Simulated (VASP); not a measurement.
A cell of Li$_{2}$Se (antifluorite) near equilibrium:

```yaml
crystal:
  lattice:
    - [0.00000, 3.00149, 3.00149]
    - [3.00149, 0.00000, 3.00149]
    - [3.00149, 3.00149, 0.00000]
  atoms:
    - { symbol: Li, position: [0.25000, 0.25000, 0.25000] }
    - { symbol: Li, position: [0.75000, 0.75000, 0.75000] }
    - { symbol: Se, position: [0.00000, 0.00000, 0.00000] }
```

These are PBE GGA, VASP's PBE PAW potentials (set 64) (plane waves; VASP) values and carry that method's errors.

| run | ΔE (meV/atom) | σxx | σyy | σzz | largest shear component, with its sign (GPa) | largest force (eV/Å) | gap (eV) |
|---|---|---|---|---|---|---|---|
| as it is | 0.0 | 0.00 | 0.00 | 0.00 | 0.00 | 0.000 | 2.97 |
| after one change | 0.2 | 0.00 | 0.00 | 0.00 | -0.08 | 0.057 | 2.95 |
Stress is in GPa, positive when the cell is compressed; gaps are those on the k-mesh, and 0.00 means metallic.

Name the change that produced these shifts.
A) atom 2 (Li) moved by -0.025 Å along z
B) shear strain γ_yz = +3.0 %
C) isotropic strain of -2.0 %
D) isotropic strain of +4.0 %

A, atom 2 (Li) moved by -0.025 Å along z

The compound is Li2Se in the antifluorite structure.
